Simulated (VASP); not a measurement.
The input files of a VASP run:

### INCAR
```
SYSTEM = MnO
PREC = Accurate
ENCUT = 520
EDIFF = 1E-6
NELM = 100
ALGO = Normal
LREAL = .FALSE.
LASPH = .TRUE.
ISMEAR = 0
SIGMA = 0.05
GGA = PE
LMAXMIX = 4
ISPIN = 2
MAGMOM = 1.0 1.0 1.0 1.0 1.0
LORBIT = 10
LWAVE = .FALSE.
LCHARG = .FALSE.
ISIF = 2
```

POSCAR:
```
MnO
1
    4.4400000000     2.2200000000     2.2200000000
    2.2200000000     4.4400000000     2.2200000000
    2.2200000000     2.2200000000     4.4400000000
Mn O
2 2
Direct
  0.0000000000   0.0000000000   0.0000000000
  0.5000000000   0.5000000000   0.5000000000
  0.2500000000   0.2500000000   0.2500000000
  0.7500000000   0.7500000000   0.7500000000
```

### KPOINTS
```
Automatic mesh
0
Gamma
7 7 7
0 0 0
```

POTCAR, in this order: Mn_pv O (PBE.64 set). Program: vasp_std.

One line in this input is risky. Which, and does it do harm here?

The risk: MAGMOM holds more values than there are atoms. The surplus value does no harm here: the run (PBE GGA, plane waves, VASP's PBE PAW potentials (set 64)) converges to the same energy and pressure as with four values of 1.0. The equal values do harm, though: both runs start with parallel moments and end ferromagnetic, not in MnO's antiferromagnetic ground state. That needs opposite starting moments on the two Mn atoms.
**OSZICAR**
```
       N       E                     dE             d eps       ncg     rms          rms(c)
DAV:   1     0.438197919167E+03    0.43820E+03   -0.22139E+04  4512   0.187E+03
DAV:   2     0.568896399356E+01   -0.43251E+03   -0.41748E+03  4681   0.515E+02
DAV:   3    -0.330534307781E+02   -0.38742E+02   -0.37710E+02  4711   0.154E+02
DAV:   4    -0.342454228256E+02   -0.11920E+01   -0.11614E+01  5149   0.258E+01
DAV:   5    -0.342681406912E+02   -0.22718E-01   -0.22628E-01  4815   0.363E+00    0.235E+01
DAV:   6    -0.347003346327E+02   -0.43219E+00   -0.78439E+01  5154   0.715E+01    0.248E+01
DAV:   7    -0.318597844839E+02    0.28406E+01   -0.14493E+01  5827   0.495E+01    0.147E+01
DAV:   8    -0.326205438191E+02   -0.76076E+00   -0.13276E+00  4593   0.827E+00    0.111E+01
DAV:   9    -0.327655467168E+02   -0.14500E+00   -0.11477E+00  5054   0.735E+00    0.620E+00
DAV:  10    -0.327532903204E+02    0.12256E-01   -0.36128E-01  4841   0.535E+00    0.470E+00
DAV:  11    -0.327825132474E+02   -0.29223E-01   -0.12345E-01  5242   0.391E+00    0.228E+00
DAV:  12    -0.328097358833E+02   -0.27223E-01   -0.29782E-02  5488   0.177E+00    0.345E-01
DAV:  13    -0.328100052550E+02   -0.26937E-03   -0.22635E-03  4634   0.406E-01    0.934E-02
DAV:  14    -0.328099637097E+02    0.41545E-04   -0.20960E-04  4785   0.143E-01    0.457E-02
DAV:  15    -0.328099568848E+02    0.68249E-05   -0.13646E-04  5347   0.139E-01    0.277E-02
DAV:  16    -0.328099645497E+02   -0.76650E-05   -0.22120E-05  4527   0.375E-02    0.113E-02
DAV:  17    -0.328099650827E+02   -0.53295E-06   -0.24106E-06  3594   0.121E-02
   1 F= -.32809965E+02 E0= -.32809186E+02  d E =-.155813E-02  mag=     9.4479
```

The compound is MnO in the rock salt structure, in a cell that can hold AFM-II order, but the state reached here is ferromagnetic. The cell was not relaxed at this level.
